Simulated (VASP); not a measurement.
# Li3Rh (Pm-3m) in VASP: a series of runs

Runs on Li3Rh. Level: PBE. Tasks: single point, relaxation of cell and atoms.

Program: VASP 6.6.1. These are calculated values, not measurements. Logs are shortened: lines on timing, memory, paths and dates and some standing lists are left out, and cuts for length are marked.

### Step 1. The crystal as given

Symmetry: Pm-3m, No. 221, cubic system. Conventional cell: a = 3.763 Å, b = 3.763 Å, c = 3.763 Å, α = 90.00°, β = 90.00°, γ = 90.00°. Around Li (site symmetry 4/mmm) lie 8 Li at 2.66 Å and 4 Rh at 2.66 Å. Rh (site symmetry m-3m) has 12 Li at 2.66 Å as nearest neighbours.

The cell was built by a generator and needn't be a form met in nature.

### Step 2. Single point, PBE

Input file INCAR:

```
ALGO = Normal
EDIFF = 1E-6
ENCUT = 520
GGA = PE
ISIF = 2
ISMEAR = 0
LASPH = T
LCHARG = F
LREAL = F
LWAVE = F
NBANDS = 20
NELM = 100
PREC = Accurate
SIGMA = 0.1
```

Input file KPOINTS:

```
k-points
0
Gamma
  6 6 6
```

Input file POSCAR:

```
Li3Rh
1.0
    3.7632479530      0.0000000000      0.0000000000
    0.0000000000      3.7632479530      0.0000000000
    0.0000000000      0.0000000000      3.7632479530
Li Rh
3 1
Direct
    0.0000000000      0.5000000000      0.5000000000
    0.5000000000      0.0000000000      0.5000000000
    0.5000000000      0.5000000000      0.0000000000
    0.0000000000      0.0000000000      0.0000000000
```

Potentials or basis: VASP PAW PBE potentials, release 64 (Li_sv, Rh_pv).

Command:

```
> cat potpaw_PBE.64/Li_sv/POTCAR potpaw_PBE.64/Rh_pv/POTCAR > POTCAR
> mpirun -np 1 vasp_std > vasp.out
```

OUTCAR:

```text
EDIFF = 1E-6
   ENCUT = 520
   GGA = PE
   ISIF = 2
   ISMEAR = 0
   LASPH = T
   LREAL = F
   NELM = 100
   PREC = Accurate

 ion  position               nearest neighbor table
   1  0.000  0.500  0.500-   4 2.66   4 2.66   4 2.66   4 2.66
   2  0.500  0.000  0.500-   4 2.66   4 2.66   4 2.66   4 2.66
   3  0.500  0.500  0.000-   4 2.66   4 2.66   4 2.66   4 2.66
   4  0.000  0.000  0.000-   1 2.66   2 2.66   3 2.66   1 2.66   2 2.66   1 2.66   3 2.66   1 2.66
                             2 2.66   3 2.66   2 2.66   3 2.66

  LATTYP: Found a simple cubic cell.
 ALAT       =     3.7632479530

  Lattice vectors:

 A1 = (   3.7632479530,   0.0000000000,   0.0000000000)
 A2 = (   0.0000000000,   3.7632479530,   0.0000000000)
 A3 = (   0.0000000000,   0.0000000000,   3.7632479530)

Analysis of symmetry for initial positions (statically):
=====================================================================
 Subroutine PRICEL returns:
 Original cell was already a primitive cell.

 Routine SETGRP: Setting up the symmetry group for a
 simple cubic supercell.

 Subroutine GETGRP returns: Found 48 space group operations
 (whereof 48 operations were pure point group operations)
 out of a pool of 48 trial point group operations.

The static configuration has the point symmetry O_h .

Analysis of symmetry for dynamics (positions and initial velocities):
=====================================================================
 Subroutine PRICEL returns:
 Original cell was already a primitive cell.

 Routine SETGRP: Setting up the symmetry group for a
 simple cubic supercell.

 Subroutine GETGRP returns: Found 48 space group operations
 (whereof 48 operations were pure point group operations)
 out of a pool of 48 trial point group operations.

The dynamic configuration has the point symmetry O_h .

 Subroutine INISYM returns: Found 48 space group operations
 (whereof 48 operations are pure point group operations),
 and found     1 'primitive' translations

----------------------------------------------------------------------------------------

                                     Primitive cell

  volume of cell :      53.2952

  direct lattice vectors                    reciprocal lattice vectors
     3.763247953  0.000000000  0.000000000     0.265727906  0.000000000  0.000000000
     0.000000000  3.763247953  0.000000000     0.000000000  0.265727906  0.000000000
     0.000000000  0.000000000  3.763247953     0.000000000  0.000000000  0.265727906

  length of vectors
     3.763247953  3.763247953  3.763247953     0.265727906  0.265727906  0.265727906

  position of ions in fractional coordinates (direct lattice)
     0.000000000  0.500000000  0.500000000
     0.500000000  0.000000000  0.500000000
     0.500000000  0.500000000  0.000000000
     0.000000000  0.000000000  0.000000000

  ion indices of the primitive-cell ions
   primitive index   ion index
                 1           1
                 2           2
                 3           3
                 4           4

----------------------------------------------------------------------------------------

 KPOINTS: k-points

Automatic generation of k-mesh.
 Grid dimensions read from file:
 generate k-points for:    6    6    6

 Generating k-lattice:

  Cartesian coordinates                     Fractional coordinates (reciprocal lattice)
     0.044287984  0.000000000  0.000000000     0.166666667  0.000000000  0.000000000
     0.000000000  0.044287984  0.000000000     0.000000000  0.166666667  0.000000000
     0.000000000  0.000000000  0.044287984     0.000000000  0.000000000  0.166666667

  Length of vectors
     0.044287984  0.044287984  0.044287984

  Shift w.r.t. Gamma in fractional coordinates (k-lattice)
     0.000000000  0.000000000  0.000000000

 Subroutine IBZKPT returns following result:
 ===========================================

 Found     20 irreducible k-points:

 Following reciprocal coordinates:
            Coordinates               Weight
  0.000000  0.000000  0.000000      1.000000
  0.166667  0.000000  0.000000      6.000000
  0.333333  0.000000  0.000000      6.000000
  0.500000  0.000000  0.000000      3.000000
  0.166667  0.166667  0.000000     12.000000
  0.333333  0.166667  0.000000     24.000000
[... 12 lines left out ...]
  0.500000  0.500000  0.333333      6.000000
  0.500000  0.500000  0.500000      1.000000
   k-points           NKPTS =     20   k-points in BZ     NKDIM =     20   number of bands    NBANDS=     20
   number of dos      NEDOS =    301   number of ions     NIONS =      4
   total plane-waves  NPLWV =  21952
   dimension x,y,z NGX =    28 NGY =   28 NGZ =   28
   dimension x,y,z NGXF=    56 NGYF=   56 NGZF=   56
   ions per type =               3   1
   NGX,Y,Z   is equivalent  to a cutoff of  12.37, 12.37, 12.37 a.u.
   NGXF,Y,Z  is equivalent  to a cutoff of  24.74, 24.74, 24.74 a.u.
 SYSTEM =  unknown system
   PREC   = accura    normal or accurate (medium, high low for compatibility)
   ISTART =      0    job   : 0-new  1-cont  2-samecut
   ICHARG =      2    charge: 1-file 2-atom 10-const
   ISPIN  =      1    spin polarized calculation?
   LNONCOLLINEAR =      F non collinear calculations
   LSORBIT =      F    spin-orbit coupling
   LASPH  =      T    aspherical Exc in radial PAW
   ENCUT  =  520.0 eV  38.22 Ry    6.18 a.u.   7.00  7.00  7.00*2*pi/ulx,y,z
   NELM   =    100;   NELMIN=  2; NELMDL= -5     # of ELM steps
   EDIFF  = 0.1E-05   stopping-criterion for ELM
   LREAL  =      F    real-space projection
   EDIFFG = 0.1E-04   stopping-criterion for IOM
   NSW    =      0    number of steps for IOM
   IBRION =     -1    ionic relax: 0-MD 1-quasi-New 2-CG
   NFREE  =      0    steps in history (QN), initial steepest desc. (CG)
   ISIF   =      2    stress and relaxation
   ISYM   =      2    0-nonsym 1-usesym 2-fastsym
   POTIM  = 0.5000    time-step for ionic-motion
   TEBEG  =    0.0;   TEEND  =   0.0 temperature during run
   PSTRESS=    0.0 pullay stress
   NELECT =      24.0000    total number of electrons
   NUPDOWN=      -1.0000    fix difference up-down
   EMIN   =  10.00;   EMAX   =-10.00  energy-range for DOS
   EFERMI =   0.00;   METHOD = LEGACY
   ISMEAR =     0;   SIGMA  =   0.10  broadening in eV -4-tet -1-fermi 0-gaus
   EFERMI_NEDOS =   21; number of points for ismear=-14 and -15
   IALGO  =     38    algorithm
   IMIX   =      4    mixing-type and parameters
     AMIX     =   0.40;   BMIX     =  1.00
     AMIX_MAG =   1.60;   BMIX_MAG =  1.00
  volume/ion in A,a.u.               =      13.32        89.91
  Fermi-wavevector in a.u.,A,eV,Ry     =   1.254823  2.371271 21.423466  1.574580
  Thomas-Fermi vector in A             =   2.388609
   LORBIT       =      0    0 simple, 1 ext, 2 COOP (PROOUT), +10 PAW based schemes
   GGA     = PE    functional components
   LHFCALC =     F    Hartree Fock is set to
   AEXX    =    0.0000 exact exchange contribution
   IVDW    =     0    specifies the selected vdW correction
   LEPSILON=     F    determine dielectric tensor
   LRPA    =     F    only Hartree local field effects (RPA)
 non-spin polarized calculation
 Gauss-broadening in eV      SIGMA  =   0.10
  energy-cutoff  :      520.00
  volume of cell :       53.30
 maximum number of plane-waves:      1472
 NGX is ok and might be reduce to    28
   NGX = 13   NGY = 13   NGZ = 13

 number of electron      23.9999985 magnetization

 Free energy of the ion-electron system (eV)
  ---------------------------------------------------
  ext. energy  EPLUGINS =         0.00000000
  ---------------------------------------------------
  free energy    TOTEN  =       -13.15129347 eV

  energy without entropy =      -13.12993804  energy(sigma->0) =      -13.14061575

 E-fermi :   3.9184     XC(G=0):  -9.7049

 val. band max:        3.9137757587   @ k =   0.5000   0.3333   0.1667
 cond. band min:       3.9363486350   @ k =   0.5000   0.3333   0.1667
 fundamental gap:      0.0225728763
 Fermi energy:         3.9184482816

 k-point     1 :       0.0000    0.0000    0.0000
  band No.  band energies     occupation
      1     -41.3769      2.00000
      2     -41.2904      2.00000
      3     -41.2904      2.00000
      4     -41.1497      2.00000
      5     -41.1497      2.00000
      6     -41.1497      2.00000
[... 12 lines left out ...]
     19      14.8797      0.00000
     20      14.8797      0.00000

 k-point     2 :       0.1667    0.0000    0.0000
  band No.  band energies     occupation
      1     -41.3813      2.00000
      2     -41.3009      2.00000
      3     -41.2905      2.00000
      4     -41.1496      2.00000
      5     -41.1496      2.00000
      6     -41.1365      2.00000
[... 12 lines left out ...]
     19      14.3433      0.00000
     20      14.5454      0.00000

 k-point     3 :       0.3333    0.0000    0.0000
  band No.  band energies     occupation
      1     -41.3921      2.00000
      2     -41.3145      2.00000
      3     -41.2902      2.00000
      4     -41.1493      2.00000
      5     -41.1493      2.00000
      6     -41.1151      2.00000
[... 12 lines left out ...]
     19      13.6821      0.00000
     20      16.2295      0.00000

 k-point     4 :       0.5000    0.0000    0.0000
  band No.  band energies     occupation
      1     -41.3982      2.00000
      2     -41.3190      2.00000
      3     -41.2901      2.00000
      4     -41.1491      2.00000
      5     -41.1491      2.00000
      6     -41.1060      2.00000
[... 12 lines left out ...]
     19      13.5618      0.00000
     20      16.5444      0.00000

 k-point     5 :       0.1667    0.1667    0.0000
  band No.  band energies     occupation
      1     -41.3825      2.00000
      2     -41.3074      2.00000
      3     -41.2943      2.00000
      4     -41.1494      2.00000
      5     -41.1417      2.00000
      6     -41.1343      2.00000
[... 12 lines left out ...]
     19      14.4902      0.00000
     20      15.3665      0.00000

 k-point     6 :       0.3333    0.1667    0.0000
  band No.  band energies     occupation
      1     -41.3865      2.00000
      2     -41.3220      2.00000
      3     -41.2945      2.00000
      4     -41.1491      2.00000
      5     -41.1414      2.00000
      6     -41.1184      2.00000
[... 12 lines left out ...]
     19      14.4875      0.00000
     20      15.7637      0.00000

 k-point     7 :       0.5000    0.1667    0.0000
  band No.  band energies     occupation
      1     -41.3895      2.00000
      2     -41.3275      2.00000
      3     -41.2941      2.00000
      4     -41.1489      2.00000
      5     -41.1423      2.00000
      6     -41.1107      2.00000
[... 12 lines left out ...]
     19      14.3163      0.00000
     20      16.5582      0.00000
[... 185 lines left out ...]
 k-point    16 :       0.5000    0.5000    0.1667
  band No.  band energies     occupation
      1     -41.3429      2.00000
      2     -41.3429      2.00000
      3     -41.3184      2.00000
      4     -41.1505      2.00000
      5     -41.1321      2.00000
      6     -41.1321      2.00000
[... 12 lines left out ...]
     19      12.8631      0.00000
     20      17.0541      0.00000

 k-point    17 :       0.3333    0.3333    0.3333
  band No.  band energies     occupation
      1     -41.3555      2.00000
      2     -41.3181      2.00000
      3     -41.3181      2.00000
      4     -41.1478      2.00000
      5     -41.1478      2.00000
      6     -41.1316      2.00000
[... 12 lines left out ...]
     19      13.7019      0.00000
     20      18.1098      0.00000

 k-point    18 :       0.5000    0.3333    0.3333
  band No.  band energies     occupation
      1     -41.3419      2.00000
      2     -41.3312      2.00000
      3     -41.3110      2.00000
      4     -41.1548      2.00000
      5     -41.1416      2.00000
      6     -41.1402      2.00000
[... 12 lines left out ...]
     19      12.5430      0.00000
     20      18.4750      0.00000

 k-point    19 :       0.5000    0.5000    0.3333
  band No.  band energies     occupation
      1     -41.3271      2.00000
      2     -41.3271      2.00000
      3     -41.3181      2.00000
      4     -41.1547      2.00000
      5     -41.1478      2.00000
      6     -41.1478      2.00000
[... 12 lines left out ...]
     19      11.9088      0.00000
     20      19.4441      0.00000

 k-point    20 :       0.5000    0.5000    0.5000
  band No.  band energies     occupation
      1     -41.3180      2.00000
      2     -41.3180      2.00000
      3     -41.3180      2.00000
      4     -41.1568      2.00000
      5     -41.1568      2.00000
      6     -41.1568      2.00000
[... 12 lines left out ...]
     19      11.5798      0.00000
     20      20.5830      0.00000

------------------------ aborting loop because EDIFF is reached ----------------------------------------

  FORCE on cell =-STRESS in cart. coord.  units (eV):
  Direction    XX          YY          ZZ          XY          YZ          ZX
  --------------------------------------------------------------------------------------
  -------------------------------------------------------------------------------------
  Total        0.3052754      0.3052754      0.3052754      0.0000000     -0.0000000      0.0000000
  in kB        9.1772776      9.1772776      9.1772776      0.0000000     -0.0000000      0.0000000
  external PRESSURE =       9.1772776 kB  Pullay stress =       0.0000000 kB

 VOLUME and BASIS-vectors are now :
 -----------------------------------------------------------------------------
  energy-cutoff  :      520.00
  volume of cell :       53.30
      direct lattice vectors                 reciprocal lattice vectors
     3.763247953  0.000000000  0.000000000     0.265727906  0.000000000  0.000000000
     0.000000000  3.763247953  0.000000000     0.000000000  0.265727906  0.000000000
     0.000000000  0.000000000  3.763247953     0.000000000  0.000000000  0.265727906

 POSITION                                       TOTAL-FORCE (eV/Angst)
 -----------------------------------------------------------------------------------
      0.00000      1.88162      1.88162         0.000000      0.000000      0.000000
      1.88162      0.00000      1.88162         0.000000      0.000000      0.000000
      1.88162      1.88162      0.00000         0.000000      0.000000      0.000000
      0.00000      0.00000      0.00000         0.000000      0.000000      0.000000
 -----------------------------------------------------------------------------------
    total drift:                                0.000000      0.000000      0.000000

  FREE ENERGIE OF THE ION-ELECTRON SYSTEM (eV)
  ---------------------------------------------------
  free  energy   TOTEN  =       -13.1512934685 eV

  energy  without entropy=      -13.1299380357  energy(sigma->0) =      -13.14061575
```

It took 9 s on 1 thread of AMD EPYC 9R45 (Zen 5), shared host; peak memory 0.13 GiB.

What came out:

| Item | Value |
| --- | --- |
| Free energy | -13.1513 eV |
| Band gap on the k mesh | none (metal or under the smearing width) |

Caveat: the cutoff is under 1.25 times the usual one of these potentials, so pressure, stress and relaxed cells hold a basis-set (Pulay) error.

### Step 3. Single point, PBE

This run uses another cell than the first one, of 13.52 Å³/atom, 1.015 times its volume.

Input file INCAR:

```
SYSTEM = Li3Rh
PREC = Accurate
ENCUT = 520
EDIFF = 1E-7
ISMEAR = 0
SIGMA = 0.1
LREAL = .FALSE.
LASPH = .TRUE.
NELM = 100
ALGO = Normal
ISIF = 2
LWAVE = .FALSE.
LCHARG = .FALSE.
GGA = PE
NBANDS = 20
```

Input file KPOINTS:

```
Automatic mesh
0
G
  12 12 12
  0 0 0
```

Input file POSCAR:

```
Li3Rh
1.0
    3.7818687031      0.0000000000      0.0000000000
    0.0000000000      3.7818687031      0.0000000000
    0.0000000000      0.0000000000      3.7818687031
Li Rh
3 1
Direct
    0.0000000000      0.5000000000      0.5000000000
    0.5000000000      0.0000000000      0.5000000000
    0.5000000000      0.5000000000      0.0000000000
    0.0000000000      0.0000000000      0.0000000000
```

Potentials or basis: VASP PAW PBE potentials, release 64 (Li_sv, Rh_pv).

Command:

```
> cat potpaw_PBE.64/Li_sv/POTCAR potpaw_PBE.64/Rh_pv/POTCAR > POTCAR
> mpirun -np 1 vasp_std > vasp.out
```

It took 36 s on 1 thread of AMD EPYC 9R45 (Zen 5), shared host; peak memory 0.18 GiB.

Results (log left out):

```yaml
Free_energy: -13.2110 eV
Band_gap_on_the_k_mesh: none (metal or under the smearing width)
```

Levels at points of the mesh, in eV from the Fermi level:
| k point | band 10 | band 11 | band 12 | band 13 | band 14 | band 15 |
| --- | --- | --- | --- | --- | --- | --- |
| (0.00, 0.00, 0.00) | -0.74 | -0.74 | -0.74 | 2.70 | 2.70 | 2.70 |
| (0.50, 0.00, 0.00) | -1.46 | -1.46 | -0.69 | -0.12 | 5.83 | 5.83 |
| (0.50, 0.50, 0.00) | -1.27 | -0.35 | 0.35 | 0.35 | 0.77 | 1.90 |
| (0.50, 0.50, 0.50) | -0.30 | -0.30 | 0.09 | 0.75 | 0.75 | 0.75 |

Caveat: the cutoff is under 1.25 times the usual one of these potentials, so pressure, stress and relaxed cells hold a basis-set (Pulay) error.

(Part 1 of 2 ends here.)
